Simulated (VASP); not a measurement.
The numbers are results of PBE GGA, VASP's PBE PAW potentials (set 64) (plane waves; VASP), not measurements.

VASP input:

**POSCAR**
```
Yb
1
    0.0000000000     2.7400000000     2.7400000000
    2.7400000000     0.0000000000     2.7400000000
    2.7400000000     2.7400000000     0.0000000000
Yb
1
Direct
  0.0000000000   0.0000000000   0.0000000000
```

INCAR:
```
ALGO  =  Normal
EDIFF  =  1E-6
ENCUT  =  400
GGA  =  PE
ISIF  =  2
ISMEAR  =  1
LASPH  =  .TRUE.
LCHARG  =  .FALSE.
LMAXMIX  =  6
LREAL  =  Auto
LWAVE  =  .FALSE.
NELM  =  100
PREC  =  Accurate
SIGMA  =  0.1
SYSTEM  =  Yb
```

File KPOINTS:
```
kpoints
0
gamma
10 10 10
```

POTCAR, in this order: Yb_2 (PBE.64 set). Program: vasp_std.

The 4f electrons are frozen in the core of the lanthanide potential, so the 4f levels are missing from the bands. Yb is treated as divalent, with a filled 4f shell that carries no moment.

Question: Estimate the energy per atom (σ→0), band gap (on the k-mesh).

Answer: 
```
Quantity                                                     Value
------------------------  ----------------------------------------
energy per atom (σ→0)                               -1.462 eV/atom
band gap (on the k-mesh)  none (metal, semimetal or under 0.01 eV)
```

**OSZICAR**
```
...
DAV:   5    -0.144926699310E+01   -0.77999E-07   -0.78215E-07  1032   0.471E-03    0.753E+00
DAV:   6    -0.145776472773E+01   -0.84977E-02   -0.11680E-03   912   0.320E-01    0.451E+00
DAV:   7    -0.146262742807E+01   -0.48627E-02   -0.25351E-03   952   0.496E-01    0.518E-02
DAV:   8    -0.146264068775E+01   -0.13260E-04   -0.59486E-05   848   0.750E-02    0.153E-02
DAV:   9    -0.146264358055E+01   -0.28928E-05   -0.64412E-06  1064   0.253E-02    0.352E-03
DAV:  10    -0.146264256550E+01    0.10151E-05   -0.24937E-06   776   0.125E-02    0.286E-03
DAV:  11    -0.146264262514E+01   -0.59643E-07   -0.80736E-08   440   0.259E-03
   1 F= -.14626426E+01 E0= -.14624410E+01  d E =-.604769E-03
```

The compound is Yb in the fcc structure. The cell was not relaxed at this level. The run is one of a series of settings (LREAL = Auto against the base run), some of them coarse on purpose.
